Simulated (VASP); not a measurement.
Output of a VASP run:

### OUTCAR
```
 ion  position               nearest neighbor table
   1  0.000  0.000  0.000-   2 2.43   3 2.43   3 2.43   2 2.43   3 2.43   2 2.43
   2  0.333  0.667  0.250-   1 2.43   1 2.43   1 2.43
   3  0.667  0.333  0.750-   1 2.43   1 2.43   1 2.43
  LATTYP: Found a hexagonal cell.
 ALAT       =     3.4100003231
 C/A-ratio  =     1.6715540938
 Subroutine PRICEL returns:
 Original cell was already a primitive cell.
 Subroutine GETGRP returns: Found 12 space group operations
The static configuration has the point symmetry D_3d.
The dynamic configuration has the point symmetry D_3d.
 Subroutine INISYM returns: Found 12 space group operations
 Subroutine IBZKPT returns following result:
 Found     35 irreducible k-points:

 Following reciprocal coordinates:
            Coordinates               Weight
  0.000000  0.000000  0.000000      1.000000
  0.125000  0.000000  0.000000      6.000000
  0.250000  0.000000  0.000000      6.000000
  0.375000  0.000000  0.000000      6.000000
  0.500000  0.000000  0.000000      3.000000
  0.125000  0.125000  0.000000      6.000000
  0.250000  0.125000  0.000000     12.000000
  0.375000  0.125000  0.000000     12.000000
  0.250000  0.250000  0.000000      6.000000
  0.375000  0.250000  0.000000      6.000000
  0.000000  0.000000  0.250000      2.000000
  0.125000  0.000000  0.250000      6.000000
  0.000000  0.125000  0.250000      6.000000
  0.250000  0.000000  0.250000      6.000000
  0.000000  0.250000  0.250000      6.000000
  0.375000  0.000000  0.250000      6.000000
  0.000000  0.375000  0.250000      6.000000
  0.500000  0.000000  0.250000      6.000000
  0.125000  0.125000  0.250000     12.000000
  0.250000  0.125000  0.250000     12.000000
 -0.125000  0.375000  0.250000     12.000000
  0.375000  0.125000  0.250000     12.000000
 -0.125000  0.500000  0.250000     12.000000
  0.250000  0.250000  0.250000     12.000000
  0.375000  0.250000  0.250000     12.000000
  0.000000  0.000000  0.500000      1.000000
  0.125000  0.000000  0.500000      6.000000
  0.250000  0.000000  0.500000      6.000000
  0.375000  0.000000  0.500000      6.000000
  0.500000  0.000000  0.500000      3.000000
  0.125000  0.125000  0.500000      6.000000
  0.250000  0.125000  0.500000     12.000000
  0.375000  0.125000  0.500000     12.000000
  0.250000  0.250000  0.500000      6.000000
  0.375000  0.250000  0.500000      6.000000
   k-points           NKPTS =     35   k-points in BZ     NKDIM =     35   number of bands    NBANDS=     16
   number of dos      NEDOS =    301   number of ions     NIONS =      3
   total plane-waves  NPLWV =  12800
   dimension x,y,z NGX =    20 NGY =   20 NGZ =   32
   dimension x,y,z NGXF=    40 NGYF=   40 NGZF=   64
   ions per type =               1   2
   PREC   = accura    normal or accurate (medium, high low for compatibility)
   ISTART =      0    job   : 0-new  1-cont  2-samecut
   ICHARG =      2    charge: 1-file 2-atom 10-const
   ISPIN  =      1    spin polarized calculation?
   LNONCOLLINEAR =      F non collinear calculations
   LSORBIT =      F    spin-orbit coupling
   INIWAV =      1    electr: 0-lowe 1-rand  2-diag
   ENCUT  =  300.0 eV  22.05 Ry    4.70 a.u.   4.82  4.82  8.05*2*pi/ulx,y,z
   NELM   =    100;   NELMIN=  2; NELMDL= -5     # of ELM steps
   EDIFF  = 0.1E-05   stopping-criterion for ELM
   LREAL  =      F    real-space projection
   NLSPLINE    = F    spline interpolate recip. space projectors
   LMAXMIX     =    4 max onsite mixed and CHGCAR
   VOSKOWN=      0    Vosko Wilk Nusair interpolation
   EDIFFG = 0.1E-04   stopping-criterion for IOM
   NSW    =      0    number of steps for IOM
   NBLOCK =      1;   KBLOCK =      1    inner block; outer block
   IBRION =     -1    ionic relax: 0-MD 1-quasi-New 2-CG
   NFREE  =      0    steps in history (QN), initial steepest desc. (CG)
   ISIF   =      2    stress and relaxation
   ISYM   =      2    0-nonsym 1-usesym 2-fastsym
...
```

**OSZICAR**
```
       N       E                     dE             d eps       ncg     rms          rms(c)
DAV:   1     0.157378451428E+03    0.15738E+03   -0.89176E+03  1128   0.104E+03
DAV:   2    -0.904450379939E+01   -0.16642E+03   -0.16460E+03  1344   0.311E+02
DAV:   3    -0.210407312196E+02   -0.11996E+02   -0.11758E+02  1592   0.848E+01
DAV:   4    -0.213016298335E+02   -0.26090E+00   -0.26082E+00  1632   0.125E+01
DAV:   5    -0.213100780613E+02   -0.84482E-02   -0.84479E-02  1712   0.182E+00    0.148E+01
DAV:   6    -0.158537147795E+02    0.54564E+01   -0.31544E+01  1624   0.559E+01    0.919E+00
DAV:   7    -0.158052642847E+02    0.48450E-01   -0.26438E+00  1368   0.135E+01    0.440E+00
DAV:   8    -0.159188929309E+02   -0.11363E+00   -0.16493E+00  1424   0.987E+00    0.240E+00
DAV:   9    -0.158877595614E+02    0.31133E-01   -0.88368E-01  1592   0.852E+00    0.970E-01
DAV:  10    -0.159037702199E+02   -0.16011E-01   -0.27521E-01  1600   0.375E+00    0.774E-01
DAV:  11    -0.158995432299E+02    0.42270E-02   -0.22278E-02  1600   0.152E+00    0.347E-01
DAV:  12    -0.158975762921E+02    0.19669E-02   -0.22924E-02  1768   0.123E+00    0.101E-01
DAV:  13    -0.158979324743E+02   -0.35618E-03   -0.50044E-03  1544   0.599E-01    0.110E-01
DAV:  14    -0.158977311839E+02    0.20129E-03   -0.14754E-03  1704   0.367E-01    0.235E-02
DAV:  15    -0.158977283977E+02    0.27861E-05   -0.81781E-05  1536   0.722E-02    0.110E-02
DAV:  16    -0.158977270842E+02    0.13136E-05   -0.12352E-05  1456   0.333E-02    0.190E-03
DAV:  17    -0.158977275370E+02   -0.45284E-06   -0.30803E-07   872   0.527E-03
   1 F= -.15897728E+02 E0= -.15897683E+02  d E =-.883042E-04
```

OUTCAR:
```
------------------------ aborting loop because EDIFF is reached ----------------------------------------
  FORCE on cell =-STRESS in cart. coord.  units (eV):
  Direction    XX          YY          ZZ          XY          YZ          ZX
  --------------------------------------------------------------------------------------
  Total        1.7153832      1.7153836      1.0430284      0.0000000     -0.0000000      0.0000000
  in kB       47.8803617     47.8803738     29.1133648      0.0000000     -0.0000000      0.0000000
  external PRESSURE =      41.6247001 kB  Pullay stress =       0.0000000 kB
  volume of cell :       57.40
      direct lattice vectors                 reciprocal lattice vectors
     1.705000000 -2.953147000  0.000000000     0.293255132 -0.169310908  0.000000000
     1.705000000  2.953147000  0.000000000     0.293255132  0.169310908  0.000000000
     0.000000000  0.000000000  5.700000000     0.000000000  0.000000000  0.175438596
  FREE ENERGIE OF THE ION-ELECTRON SYSTEM (eV)
  ---------------------------------------------------
  free  energy   TOTEN  =       -15.8977275370 eV

  energy  without entropy=      -15.8976392328  energy(sigma->0) =      -15.89768338
```
(Selected blocks of OUTCAR.)

### POSCAR
```
TiS2
1
    1.7050000000    -2.9531470000     0.0000000000
    1.7050000000     2.9531470000     0.0000000000
    0.0000000000     0.0000000000     5.7000000000
Ti S
1 2
Direct
  0.0000000000   0.0000000000   0.0000000000
  0.3333330000   0.6666670000   0.2500000000
  0.6666670000   0.3333330000   0.7500000000
```

Question: Reconstruct the remaining input files.

Answer: This is not unique; one that fits is the input of the run itself, PBEsol GGA + U (Dudarev), plane waves, VASP's PBE PAW potentials (set 64).

**KPOINTS**
```
Automatic mesh
0
Gamma
8 8 4
0 0 0
```

### INCAR
```
ALGO=Normal
EDIFF=1E-6
ENCUT=300
GGA=PS
ISIF=2
ISMEAR=0
LASPH=.TRUE.
LCHARG=.FALSE.
LDAU=.TRUE.
LDAUJ=0 0
LDAUL=2 -1
LDAUTYPE=2
LDAUU=8.0 0
LMAXMIX=4
LREAL=.FALSE.
LWAVE=.FALSE.
NELM=100
PREC=Accurate
SIGMA=0.2
SYSTEM=TiS2
```

POTCAR, in this order: Ti_sv S (PBE.64 set). Program: vasp_std.

At this cut-off the stress carries a Pulay error, which pulls relaxed volumes low.

The structure is a typed TiS2 crystal (P-3m1). The cell was not relaxed at this level. The run is one of a series of settings (LDAU = .TRUE., LDAUJ = 0 0, LDAUL = 2 -1, LDAUTYPE = 2, LDAUU = 8.0 0 against the base run), some of them coarse on purpose.
